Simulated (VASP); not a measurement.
# 1T-SnS2 monolayer and its bilayer

What are the lattice, gap and band positions of 1T-SnS2 monolayer, and what does a second sheet change?

Calculated with VASP 6.6.1; optB86b-vdW; plane waves and PAW (Sn, S), in the first sound run; inputs show where later runs differ.

### Step 1. Set-up

The cell holds 3 atoms: 1 Sn and 2 S. Cell: a = 3.700 Å, b = 3.700 Å, c = 22.000 Å, α = 90.0°, β = 90.0°, γ = 120.0°. Vacuum lies along c.

Coordinates:

```
Sn S
1.0
     3.70000    0.00000    0.00000
    -1.85000    3.20429    0.00000
     0.00000    0.00000   22.00000
Sn S
1 2
Direct
  0.00000 0.00000 0.50000
  0.33333 0.66667 0.43182
  0.66667 0.33333 0.56818
```

### Step 2. Relaxing the monolayer

The sheet's cell relaxes in its plane with the atoms, while the vacuum is kept.

Input file INCAR:

```
SYSTEM = SnS2
PREC = Normal
ENCUT = 350
EDIFF = 1E-06
NELM = 120
ISMEAR = 0
SIGMA = 0.03
LREAL = .FALSE.
ALGO = Normal
GGA = MK
AGGAC = 0
LUSE_VDW = .TRUE.
PARAM1 = 0.1234
PARAM2 = 1
LASPH = .TRUE.
NBANDS = 14
LORBIT = 11
LWAVE = .FALSE.
LCHARG = .FALSE.
KPAR = 4
IBRION = 2
NSW = 50
ISIF = 3
EDIFFG = -0.015
POTIM = 0.4
IDIPOL = 3
LDIPOL = .TRUE.
DIPOL = 0.5 0.5 0.5
LATTICE_CONSTRAINTS = .TRUE. .TRUE. .FALSE.
```

Input file POSCAR:

```
SnS2
1.0
    3.7000000000      0.0000000000      0.0000000000
   -1.8500000000      3.2042939940      0.0000000000
    0.0000000000      0.0000000000     22.0000000000
Sn S
1 2
Direct
    0.0000000000      0.0000000000      0.5000000000
    0.3333333333      0.6666666667      0.4318181818
    0.6666666667      0.3333333333      0.5681818182
```

Input file KPOINTS:

```
Automatic mesh
0
Gamma
9 9 1
0 0 0
```

Potentials, in the order of the species: Sn and S (PBE family, release 64).

Command:

```bash
$ mpirun -np 4 vasp_std
```

What it wrote:

```text
[banner, memory and clock lines left out]
running    4 mpi-ranks, on    1 nodes
 distrk:  each k-point on    1 cores,    4 groups
 distr:  one band on    1 cores,    1 groups

 POSCAR found type information on POSCAR SnS
 POSCAR found :  2 types and       3 ions
|                                                                             |
|               ----> ADVICE to this user running VASP <----                  |
|                                                                             |
|     You have switched on vdW-DFT.                                           |
|     This routine was written and supplied by Jiri Klimes. We recommend      |
|     that you carefully read and cite the following publications:            |
|       J. Klimes, D.R. Bowler, A. Michelides                                 |
|          J. Phys.: Cond Matt. 22 022201 (2010)                              |
|       J. Klimes, D.R. Bowler, A. Michelides                                 |
|          Phys. Rev. B. 83, 195131 (2011)                                    |
|     and references therein.                                                 |
|                                                                             |

|                                                                             |
|               ----> ADVICE to this user running VASP <----                  |
|                                                                             |
|     You enforced a specific xc type in the INCAR file but a different       |
|     [... a line on the potential file left out ...]
|     I HOPE YOU KNOW WHAT YOU ARE DOING!                                     |
|                                                                             |

 LDA part: xc-table for (Slater+PW92), standard interpolation
 POSCAR, INCAR and KPOINTS ok, starting setup
 FFT: planning ... GRIDC
 FFT: planning ... GRID_SOFT
 FFT: planning ... GRID
 WAVECAR not read
 entering main loop
       N       E                     dE             d eps       ncg     rms          rms(c)
DAV:   1     0.107059757882E+03    0.10706E+03   -0.39518E+03   336   0.580E+02
DAV:   2     0.498360327514E+01   -0.10208E+03   -0.96374E+02   588   0.132E+02
DAV:   3    -0.787809898672E+01   -0.12862E+02   -0.12640E+02   444   0.562E+01
DAV:   4    -0.820120503063E+01   -0.32311E+00   -0.32264E+00   426   0.114E+01
DAV:   5    -0.820928634756E+01   -0.80813E-02   -0.80804E-02   474   0.184E+00    0.770E+00
DAV:   6    -0.772244343368E+01    0.48684E+00   -0.65147E-01   450   0.458E+00    0.535E+00
DAV:   7    -0.768553338520E+01    0.36910E-01   -0.34969E-01   414   0.307E+00    0.108E+00
DAV:   8    -0.767467258811E+01    0.10861E-01   -0.37201E-02   420   0.118E+00    0.552E-01
DAV:   9    -0.767495805232E+01   -0.28546E-03   -0.38892E-03   438   0.408E-01    0.158E-01
DAV:  10    -0.767491025809E+01    0.47794E-04   -0.30568E-04   408   0.117E-01    0.130E-01
DAV:  11    -0.767499475368E+01   -0.84496E-04   -0.91997E-05   402   0.681E-02    0.261E-02
DAV:  12    -0.767501301689E+01   -0.18263E-04   -0.51188E-06   438   0.144E-02    0.964E-03
DAV:  13    -0.767504710672E+01   -0.34090E-04   -0.52936E-06   420   0.140E-02    0.772E-03
DAV:  14    -0.767504867781E+01   -0.15711E-05   -0.41965E-07   366   0.464E-03    0.320E-03
DAV:  15    -0.767505307860E+01   -0.44008E-05   -0.28629E-07   324   0.307E-03    0.287E-03
DAV:  16    -0.767506163622E+01   -0.85576E-05   -0.10644E-06   378   0.484E-03    0.233E-03
DAV:  17    -0.767506276641E+01   -0.11302E-05   -0.71326E-08   372   0.186E-03    0.153E-03
DAV:  18    -0.767506281659E+01   -0.50181E-07   -0.37044E-07   342   0.356E-03
   1 F= -.76750628E+01 E0= -.76750628E+01  d E =-.767506E+01
 curvature:   0.00 expect dE= 0.000E+00 dE for cont linesearch  0.000E+00
 trial: gam= 0.00000 g(F)=  0.467E-02 g(S)=  0.204E-01 ort = 0.000E+00 (trialstep = 0.100E+01)
 search vector abs. value=  0.251E-01
 bond charge predicted
       N       E                     dE             d eps       ncg     rms          rms(c)
DAV:   1    -0.770909589880E+01   -0.34033E-01   -0.95130E-01   336   0.577E+00    0.107E+00
DAV:   2    -0.769036316486E+01    0.18733E-01   -0.59413E-02   408   0.171E+00    0.576E-01
DAV:   3    -0.768638730372E+01    0.39759E-02   -0.13930E-02   408   0.612E-01    0.160E-01
DAV:   4    -0.768591282508E+01    0.47448E-03   -0.57241E-04   402   0.168E-01    0.874E-02
DAV:   5    -0.768577551995E+01    0.13731E-03   -0.31017E-04   432   0.104E-01    0.603E-02
DAV:   6    -0.768577761786E+01   -0.20979E-05   -0.25746E-05   450   0.309E-02    0.242E-02
DAV:   7    -0.768577629492E+01    0.13229E-05   -0.81768E-06   438   0.187E-02    0.590E-03
DAV:   8    -0.768578107797E+01   -0.47830E-05   -0.55554E-07   308   0.486E-03    0.258E-03
DAV:   9    -0.768579289954E+01   -0.11822E-04   -0.11721E-06   336   0.445E-03    0.688E-04
DAV:  10    -0.768580809601E+01   -0.15196E-04   -0.19703E-06   392   0.511E-03    0.919E-04
DAV:  11    -0.768581831155E+01   -0.10216E-04   -0.13868E-06   380   0.440E-03    0.899E-04
DAV:  12    -0.768582027136E+01   -0.19598E-05   -0.15241E-07   342   0.170E-03    0.273E-04
DAV:  13    -0.768582212042E+01   -0.18491E-05   -0.99734E-08   300   0.161E-03    0.223E-04
DAV:  14    -0.768582280007E+01   -0.67965E-06   -0.27670E-08   300   0.110E-03
   2 F= -.76858228E+01 E0= -.76858228E+01  d E =-.107600E-01
[...]
3 F= -.76861046E+01 E0= -.76861046E+01  d E =-.110418E-01
[...]
4 F= -.76861000E+01 E0= -.76861000E+01  d E =-.110372E-01
[...]
5 F= -.76861832E+01 E0= -.76861832E+01  d E =-.832078E-04
 trial-energy change:   -0.000083  1 .order   -0.000084   -0.000098   -0.000069
 step:   3.3039(harm=  3.3039)  dis= 0.00426  next Energy=    -7.686267 (dE=-0.167E-03)
 bond charge predicted
       N       E                     dE             d eps       ncg     rms          rms(c)
DAV:   1    -0.768631265931E+01   -0.12902E-03   -0.19815E-02   342   0.765E-01    0.919E-02
DAV:   2    -0.768628998607E+01    0.22673E-04   -0.10327E-03   384   0.207E-01    0.440E-02
DAV:   3    -0.768627785014E+01    0.12136E-04   -0.36404E-05   414   0.409E-02    0.318E-02
DAV:   4    -0.768626850423E+01    0.93459E-05   -0.11532E-05   390   0.201E-02    0.117E-02
DAV:   5    -0.768626635936E+01    0.21449E-05   -0.40248E-06   414   0.118E-02    0.633E-03
DAV:   6    -0.768626571076E+01    0.64860E-06   -0.20241E-07   354   0.359E-03
   6 F= -.76862657E+01 E0= -.76862657E+01  d E =-.165688E-03
 curvature:  -1.63 expect dE=-0.960E-05 dE for cont linesearch -0.552E-08
 trial: gam= 0.00557 g(F)=  0.904E-06 g(S)=  0.498E-05 ort = 0.581E-06 (trialstep = 0.144E+01)
 search vector abs. value=  0.590E-05
 reached required accuracy - stopping structural energy minimisation
```

The job ended after 2.2 min (4 MPI ranks of Intel Xeon 6975P-C (Granite Rapids), shared host; peak memory 1.6 GiB).

The logs omit lines about the potential files and the build; timing stands in the text.

From OUTCAR (step 2):

```text
ion  position               nearest neighbor table
   1  0.000  0.000  0.500-   2 2.61   3 2.61   2 2.61   3 2.61   3 2.61   2 2.61
   2  0.333  0.667  0.432-   1 2.61   1 2.61   1 2.61
   3  0.667  0.333  0.568-   1 2.61   1 2.61   1 2.61

  LATTYP: Found a hexagonal cell.
 ALAT       =     3.7000000000
 C/A-ratio  =     5.9459459459

 Subroutine GETGRP returns: Found 12 space group operations
 (whereof 12 operations were pure point group operations)

The static configuration has the point symmetry D_3d.

 Found     12 irreducible k-points:

   k-points           NKPTS =     12   k-points in BZ     NKDIM =     12   number of bands    NBANDS=     14

   dimension x,y,z NGX =    18 NGY =   18 NGZ =  108
   dimension x,y,z NGXF=    36 NGYF=   36 NGZF=  216

   ENCUT  =  350.0 eV  25.72 Ry    5.07 a.u.   5.64  5.64 33.56*2*pi/ulx,y,z

   NELECT =      16.0000    total number of electrons

 k-points in reciprocal lattice and weights: Automatic mesh
   0.00000000  0.00000000  0.00000000       0.012
   0.11111111 -0.00000000  0.00000000       0.074
   0.22222222 -0.00000000  0.00000000       0.074
   0.33333333 -0.00000000  0.00000000       0.074
   0.44444444 -0.00000000  0.00000000       0.074
   0.11111111  0.11111111  0.00000000       0.074
   0.22222222  0.11111111  0.00000000       0.148
   0.33333333  0.11111111  0.00000000       0.148
   0.44444444  0.11111111  0.00000000       0.074
   0.22222222  0.22222222  0.00000000       0.074
   0.33333333  0.22222222  0.00000000       0.148
   0.33333333  0.33333333  0.00000000       0.025

 dipolmoment           0.000000      0.000000      0.000000 electrons x Angstroem

 average (electrostatic) potential at core
       1 -52.7404       2 -94.3808       3 -94.3808

 E-fermi :  -3.9677

 k-point     1 :       0.0000    0.0000    0.0000
  band No.  band energies     occupation
    ...
      4      -5.0422      2.00000
      5      -4.6163      2.00000
      6      -4.6163      2.00000
      7      -4.2407      2.00000
      8      -4.2406      2.00000
      9      -1.7935      0.00000
     10      -0.2861      0.00000
     11       1.2821      0.00000
     12       1.2821      0.00000
     13       1.8207      0.00000
    ...

 k-point     2 :       0.1111   -0.0000    0.0000
  band No.  band energies     occupation
    ...
      4      -5.5302      2.00000
      5      -4.9754      2.00000
      6      -4.9715      2.00000
      7      -4.7468      2.00000
      8      -4.1567      2.00000
      9      -1.3578      0.00000
     10       0.2989      0.00000
     11       1.0868      0.00000
     12       1.5690      0.00000
     13       1.9490      0.00000
    ...

 k-point     3 :       0.2222   -0.0000    0.0000
  band No.  band energies     occupation
    ...
      4      -6.8713      2.00000
      5      -5.6685      2.00000
      6      -5.5476      2.00000
      7      -4.8284      2.00000
      8      -4.1964      2.00000
      9      -1.4492      0.00000
     10       0.6522      0.00000
     11       1.8379      0.00000
     12       2.1184      0.00000
     13       2.3417      0.00000
    ...

Total vdW correction in eV:      3.9036830

  Total       -0.0139137     -0.0139137     -0.0225892      0.0000000      0.0000000     -0.0000000
  in kB       -0.0869792     -0.0869792     -0.1412132      0.0000000      0.0000000     -0.0000000
  external PRESSURE =      -0.1050572 kB  Pullay stress =       0.0000000 kB

  energy-cutoff  :      350.00
  volume of cell :      256.29
      direct lattice vectors                 reciprocal lattice vectors
     3.667682654 -0.000000000  0.000000000     0.272651724  0.157415546  0.000000000
    -1.833841327  3.176306351  0.000000000     0.000000000  0.314831093  0.000000000
     0.000000000  0.000000000 22.000000000     0.000000000  0.000000000  0.045454545

 POSITION                                       TOTAL-FORCE (eV/Angst)
 -----------------------------------------------------------------------------------
      0.00000     -0.00000     11.00000         0.000000      0.000000     -0.000000
     -0.00000      2.11754      9.51230        -0.000000     -0.000000      0.003423
      1.83384      1.05877     12.48770         0.000000      0.000000     -0.003423
 -----------------------------------------------------------------------------------
    total drift:                                0.000000      0.000000      0.000000

  FREE ENERGIE OF THE ION-ELECTRON SYSTEM (eV)
  ---------------------------------------------------
  free  energy   TOTEN  =        -7.6862657108 eV

  energy  without entropy=       -7.6862657108  energy(sigma->0) =       -7.68626571

Total vdW correction in eV:      3.9037158

 reached required accuracy - stopping structural energy minimisation

 vacuum level on the upper side and lower side of the slab         2.345         2.345

 total charge
# of ion       s       p       d       tot
------------------------------------------
    1        1.239   1.542   0.382   3.163
    2        1.367   2.326   0.000   3.693
    3        1.367   2.326   0.000   3.693
--------------------------------------------------
tot          3.972   6.194   0.382  10.548

[... 3 further parts left out ...]
```

CONTCAR:

```
SnS2
   1.00000000000000
     3.6676826540546399   -0.0000000000000000    0.0000000000000000
    -1.8338413270273199    3.1763063514284919    0.0000000000000000
     0.0000000000000000    0.0000000000000000   22.0000000000000000
  Sn              S
     1     2
Direct
     0.0000000000000000    0.0000000000000000    0.5000000000000000
     0.3333333332999970    0.6666666667000030    0.4323772732368097
     0.6666666667000030    0.3333333332999970    0.5676227267631903
```

The gap is read on the k-mesh alone, so it is an upper bound where the band edges lie off the mesh. The PAW data sets were made with PBE, which is usual practice but a small mismatch for other functionals. The data set Sn keeps the semicore shell frozen, which is cheaper and a little less accurate. The run keeps the 12 symmetry operations of its start, so it cannot find a distortion of lower symmetry.

Relaxation path:

```csv
step,energy less that of the first step (eV),largest force (eV/Å),pressure (GPa),volume (Å³)
1,0.0000,0.2459,-0.52,260.83
2,-0.0108,0.0038,0.08,254.89
3,-0.0110,0.0318,-0.01,255.69
4,-0.0110,0.0364,-0.02,255.79
5,-0.0111,0.0271,-0.02,255.94
6,-0.0112,0.0034,-0.01,256.29
```

```csv
cell as run,before,after,change
a (Å),3.700,3.668,-0.9 %
b (Å),3.700,3.668,-0.9 %
```

The atoms that moved most (Å, along periodic axes as changes of fractional coordinates times the final cell, across vacuum about the mean position):

```csv
atom,dx,dy,dz,length
S2,0.000,0.000,0.012,0.012
S3,0.000,0.000,-0.012,0.012
```

The relaxed structure:

```cif
data_structure
_symmetry_space_group_name_H-M 'P 1'
_symmetry_Int_Tables_number 1
_cell_length_a 3.6677
_cell_length_b 3.6677
_cell_length_c 22.0000
_cell_angle_alpha 90.000
_cell_angle_beta 90.000
_cell_angle_gamma 120.000
_cell_volume 256.29
loop_
_atom_site_label
_atom_site_type_symbol
_atom_site_fract_x
_atom_site_fract_y
_atom_site_fract_z
_atom_site_occupancy
Sn1 Sn 0.00000 0.00000 0.50000 1
S2 S 0.33333 0.66667 0.43238 1
S3 S 0.66667 0.33333 0.56762 1
```

This step gave:

```
electronic steps               : 53
electrons                      : 16
free energy (TOTEN)            : -7.686 eV
Fermi energy                   : -3.968 eV
metallic                       : no
dipole moment                  : 0, 0, 0 e·Å
gap on the k-mesh              : 1.584 eV
least direct gap on the k-mesh : 1.833 eV
```

The run ended after 6 ionic steps, 0.011 eV below its first step, once forces and stress met EDIFFG = -0.015.

(Part 1 of 6 ends here.)

[Lines on the potential files, build, host, timing and source positions are cut from VASP's logs without a mark.]

[Logs are printed without paths, hosts, clocks, repeated set-up lines and the standing remarks that a program may print on its own settings, such as how far it seeks lower states.]

[Hosts, paths, dates, database ids (printed as entryN), source tags and the programs' standing remarks are cut or masked in the printed files.]

[Runs that stopped without an error message from VASP are left out.]

[In band tables of VASP the shares of atoms and orbitals are scaled to a sum of 1 inside the atoms' spheres.]
